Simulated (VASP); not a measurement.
Level of theory: PBE GGA, VASP's PBE PAW potentials (set 64) (plane waves; VASP).

Input for VASP

### POSCAR
```
Ni3Si(100) slab
1.0
  3.5058450972   0.0000000000   0.0000000000
  0.0000000000   3.5058450972   0.0000000000
  0.0000000000   0.0000000000  25.4997792969
Si Ni
3 9
Direct
  0.0000000000   0.0000000000   0.3281430000
  0.0000000000   0.0000000000   0.4656290000
  0.0000000000   0.0000000000   0.6031140000
  0.5000000000   0.5000000000   0.3281430000
  0.0000000000   0.5000000000   0.3968860000
  0.5000000000   0.0000000000   0.3968860000
  0.5000000000   0.5000000000   0.4656290000
  0.0000000000   0.5000000000   0.5343710000
  0.5000000000   0.0000000000   0.5343710000
  0.5000000000   0.5000000000   0.6031140000
  0.0000000000   0.5000000000   0.6718570000
  0.5000000000   0.0000000000   0.6718570000
```

### INCAR
```
SYSTEM = Ni3Si(100) slab
PREC = Normal
ENCUT = 400
EDIFF = 1E-5
NELM = 100
ALGO = Normal
LREAL = .FALSE.
LASPH = .TRUE.
ISMEAR = 1
SIGMA = 0.1
GGA = PE
LMAXMIX = 4
LWAVE = .TRUE.
LCHARG = .FALSE.
NELMIN = 4
LDIPOL = .TRUE.
IDIPOL = 3
DIPOL = 0.5 0.5 0.5
IBRION = 2
ISIF = 2
NSW = 50
EDIFFG = -0.03
```

KPOINTS:
```
Automatic mesh
0
Gamma
  8 8 1
```

POTCAR, in this order: Si Ni (PBE.64 set). Program: vasp_std.

### Question
What does the run give for the energy per atom (σ→0), band gap (on the k-mesh)?

### Answer

```
Property                                                    Result
------------------------  ----------------------------------------
energy per atom (σ→0)                               -5.622 eV/atom
band gap (on the k-mesh)  none (metal, semimetal or under 0.01 eV)
```

### OSZICAR
```
...
       N       E                     dE             d eps       ncg     rms          rms(c)
DAV:   1    -0.674584573885E+02   -0.27444E-03   -0.11208E-01  1830   0.133E+00    0.549E-02
DAV:   2    -0.674592270927E+02   -0.76970E-03   -0.31185E-03  2654   0.102E+00    0.316E-01
DAV:   3    -0.674587217836E+02    0.50531E-03   -0.33660E-03  2443   0.986E-01    0.192E-01
DAV:   4    -0.674585336792E+02    0.18810E-03   -0.18084E-03  2655   0.517E-01    0.522E-02
DAV:   5    -0.674585307956E+02    0.28836E-05   -0.27714E-04  2344   0.233E-01    0.484E-02
DAV:   6    -0.674585292419E+02    0.15538E-05   -0.57033E-05  1572   0.120E-01
   8 F= -.67458529E+02 E0= -.67460820E+02  d E =-.344911E-03
```

The cell is a thin slab with vacuum, built from Ni3Si (L1_2): (100) face. The run is not spin-polarised, so no magnetic state was tried.
